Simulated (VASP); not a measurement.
A run of VASP 6.6.1 is set up as follows.

File INCAR:

```
ALGO = Fast
EDIFF = 1E-6
ENCUT = 520
GGA = PE
ISIF = 2
ISMEAR = -1
LASPH = T
LCHARG = F
LREAL = F
LWAVE = F
NBANDS = 40
NELM = 100
PREC = Accurate
SIGMA = 0.1
```

Contents of KPOINTS:

```
k-points
0
Gamma
  3 3 1
```

Contents of POSCAR:

```
Na2MgPb
1.0
   -5.1903790000      0.0000000000      0.0000000000
    2.5626450000      4.4754700000      0.0000000000
    0.0000000000      0.0000000000    -21.2950860000
Na Mg Pb
4 2 2
Direct
    0.3152913284      0.6318118544      0.7215214815
    0.6667777412      0.3477630282      0.9601569113
    0.3626816140      0.6804485339      0.5524445875
    0.6233330519      0.3172779619      0.7994279525
    0.0618555471      0.9963458586      0.8874441268
    0.9711915560      0.0297474902      0.6248830834
    0.3111221944      0.6675236344      0.8704992786
    0.6814058124      0.3224767455      0.6332272150
```

Potentials or basis: VASP PAW PBE potentials, release 64 (Na_pv, Mg, Pb_d).

Run with:

```bash
$ cat potpaw_PBE.64/Na_pv/POTCAR potpaw_PBE.64/Mg/POTCAR potpaw_PBE.64/Pb_d/POTCAR > POTCAR
$ mpirun -np 1 vasp_std > vasp.out
```

Task: What does it give for the band gap on the k mesh?

Result: None (metal or under the smearing width).

Task: What does it give for the largest force?

Result: 1.703 eV/Å.

Forces on the atoms (eV/Å):
```
Na   0.076  0.129  0.274
Na  -0.149  0.000  0.037
Na   0.148 -0.057  0.003
Na  -0.301  0.092  0.175
Mg   1.590  0.607  0.032
Mg  -1.488 -0.819 -0.115
Pb  -1.266 -0.744 -0.360
Pb   1.390  0.792 -0.047
```

Caveat: the k mesh is coarse (spacing up to 0.47 Å⁻¹), so the values aren't converged. The run has no spin-orbit coupling, so splittings on Pb are missing.

Time and hardware: the PBE single point behind this (8 atoms in its input) took 2.3 min on one MPI rank of AMD EPYC 9R45 (Zen 5). The host was shared with other jobs.
